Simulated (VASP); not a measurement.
Band gaps of CdF2 (space group Fm-3m) from VASP (PAW), without and with spin-orbit coupling. Semilocal levels are at their own relaxed cell, hybrids and mBJ at PBE's; 0.00 means no gap at that level.

The cell of the LDA run:

```yaml
crystal:
  lattice:
    - [0.00000, 2.65797, 2.65797]
    - [2.65797, 0.00000, 2.65797]
    - [2.65797, 2.65797, 0.00000]
  atoms:
    - { symbol: Cd, position: [0.00000, 0.00000, 0.00000] }
    - { symbol: F, position: [0.25000, 0.25000, 0.25000] }
    - { symbol: F, position: [0.75000, 0.75000, 0.75000] }
```

| level | gap without SOC (eV) | gap with SOC (eV) | shift (eV) |
|---|---|---|---|
| LDA | 2.94 | … | … |

Problem. What belongs in the gaps?

Solution. 
- LDA, gap with SOC (eV): 2.93
- LDA, shift (eV): 0.00 (from the unrounded gaps, which differ by less than 0.01)

Only levels that ran to the end are used. Left out are those held back, those with too coarse a band path, GW runs whose mesh misses a band edge, hybrids' fits of cells that aren't cubic and levels without matching references; a question may draw on a part of the rest.

The structure comes from a computed database's CdF2 entry (Fm-3m); how it stands against other phases isn't given here. It was relaxed first. Symmetry was kept, so distortions that lower it aren't found.
